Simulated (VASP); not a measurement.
These are r2SCAN meta-GGA, VASP's PBE PAW potentials (set 64) (plane waves; VASP) values and carry that method's errors.

Gaps are without spin-orbit coupling.

Order these relaxed crystals by band gap, smallest first: CaF2, Fm-3m (225); LaAlO3, Pm-3m (221); RbCl, Fm-3m (225); BaSnO3, Pm-3m (221).

BaSnO3, Pm-3m (221) (1.43 eV), LaAlO3, Pm-3m (221) (4.01 eV), RbCl, Fm-3m (225) (5.55 eV), CaF2, Fm-3m (225) (7.97 eV)
